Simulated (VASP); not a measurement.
OSZICAR of a VASP run on Mg3Sb2 (a-la2o3):

**OSZICAR**
```
       N       E                     dE             d eps       ncg     rms          rms(c)
DAV:   1     0.438118458917E+02    0.43812E+02   -0.45301E+03   288   0.820E+02
DAV:   2    -0.138966467800E+02   -0.57708E+02   -0.52579E+02   360   0.128E+02
DAV:   3    -0.176776469620E+02   -0.37810E+01   -0.36950E+01   360   0.375E+01
DAV:   4    -0.177459451291E+02   -0.68298E-01   -0.68233E-01   352   0.539E+00
DAV:   5    -0.177470588885E+02   -0.11138E-02   -0.11137E-02   352   0.822E-01    0.473E+00
DAV:   6    -0.171686291971E+02    0.57843E+00   -0.79736E-01   324   0.409E+00    0.285E+00
DAV:   7    -0.170407485046E+02    0.12788E+00   -0.50052E-01   336   0.331E+00    0.105E+00
DAV:   8    -0.170351611904E+02    0.55873E-02   -0.33262E-02   312   0.106E+00    0.853E-02
DAV:   9    -0.170347562203E+02    0.40497E-03   -0.19708E-03   332   0.269E-01    0.290E-02
DAV:  10    -0.170347614110E+02   -0.51907E-05   -0.86650E-05   336   0.649E-02    0.294E-02
DAV:  11    -0.170347625778E+02   -0.11667E-05   -0.87947E-06   360   0.187E-02    0.436E-03
DAV:  12    -0.170347626493E+02   -0.71510E-07   -0.93567E-07   208   0.644E-03
   1 F= -.17034763E+02 E0= -.17034033E+02  d E =-.170348E+02
       N       E                     dE             d eps       ncg     rms          rms(c)
DAV:   1    -0.170359009345E+02   -0.11384E-02   -0.16006E-02   340   0.719E-01    0.665E-02
DAV:   2    -0.170356654602E+02    0.23547E-03   -0.81317E-04   324   0.187E-01    0.364E-02
DAV:   3    -0.170355637009E+02    0.10176E-03   -0.22495E-04   352   0.789E-02    0.894E-03
DAV:   4    -0.170355607874E+02    0.29135E-05   -0.19974E-05   316   0.275E-02    0.294E-03
DAV:   5    -0.170355605461E+02    0.24132E-06   -0.14710E-06   236   0.771E-03
   2 F= -.17035561E+02 E0= -.17034871E+02  d E =-.797897E-03
       N       E                     dE             d eps       ncg     rms          rms(c)
DAV:   1    -0.170358880087E+02   -0.32722E-03   -0.76963E-03   340   0.498E-01    0.460E-02
DAV:   2    -0.170357752725E+02    0.11274E-03   -0.38607E-04   328   0.129E-01    0.251E-02
DAV:   3    -0.170357265124E+02    0.48760E-04   -0.10728E-04   352   0.545E-02    0.614E-03
DAV:   4    -0.170357250980E+02    0.14144E-05   -0.95945E-06   312   0.190E-02    0.204E-03
DAV:   5    -0.170357249884E+02    0.10960E-06   -0.68844E-07   188   0.532E-03
   3 F= -.17035725E+02 E0= -.17035077E+02  d E =-.962339E-03
```

Question: Which electronic solver shows in the log?

Answer: It is blocked Davidson (ALGO = Normal, or the opening steps of other solvers). The INCAR had ALGO = Normal.

Question: Can the final energy be trusted as converged?

Answer: The calculation finished and met its thresholds. It stopped with EDIFF = 1E-6, NELM = 100, NSW = 60 and EDIFFG = -0.02 after 3 ionic steps (LDA (Ceperley-Alder, Perdew-Zunger), plane waves, VASP's LDA PAW potentials (set 64)).

The compound is Mg3Sb2 in the a-la2o3 structure. This run relaxes it. Symmetry was kept, so distortions that lower it aren't found. The k-mesh is coarse (spacing up to 0.32 per Å, 2π included), so the numbers may not be converged in it. The start is the result of an earlier pass.
